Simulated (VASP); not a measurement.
Input:

```
Ni
1.0
    4.97230     0.00000     0.00000
    0.00000     4.97230     0.00000
    0.00000     0.00000    19.25780
Ni
16
Direct
  0.25000   0.25000   0.36493
  0.75000   0.25000   0.36493
  0.25000   0.75000   0.36493
  0.75000   0.75000   0.36493
  0.00000   0.00000   0.45333
  0.50000   0.00000   0.45333
  0.00000   0.50000   0.45333
  0.50000   0.50000   0.45333
  0.25000   0.25000   0.54667
  0.75000   0.25000   0.54667
  0.25000   0.75000   0.54667
  0.75000   0.75000   0.54667
  0.00000   0.00000   0.63507
  0.50000   0.00000   0.63507
  0.00000   0.50000   0.63507
  0.50000   0.50000   0.63507
```
Starting moments (μB, in the order of the record's atoms Ni Ni Ni Ni Ni Ni Ni Ni Ni Ni Ni Ni Ni Ni Ni Ni): 0.8 0.8 0.8 0.8 0.8 0.8 0.8 0.8 0.8 0.8 0.8 0.8 0.8 0.8 0.8 0.8.

These are PBE GGA, VASP's PBE PAW potentials (set 64) (plane waves; VASP) values and carry that method's errors. Settings: PREC = Normal, 400 eV cut-off, 5×5×1 Γ-centred mesh, first-order Methfessel-Paxton smearing of 0.10 eV, potentials Ni.

Estimate the cell moment, energy per atom (σ→0), band gap (on the k-mesh) with the smallest direct gap where there is one.

The band gap (on the k-mesh) comes out as none (metal, semimetal or under 0.01 eV) and the cell moment comes out as 11.80 μB. The energy per atom (σ→0) is -5.044 eV/atom.

Give the moment on each site (PAW-sphere projection).

```csv
site,moment (μB)
Ni1,0.77
Ni2,0.77
Ni3,0.77
Ni4,0.77
Ni5,0.73
Ni6,0.73
Ni7,0.73
Ni8,0.73
Ni9,0.73
Ni10,0.73
Ni11,0.73
Ni12,0.73
Ni13,0.77
Ni14,0.77
Ni15,0.77
Ni16,0.77
```

Total energies compare only between runs with the same potentials, cut-off and functional.

The cell is a thin slab with vacuum, built from Ni (fcc): (100) face.
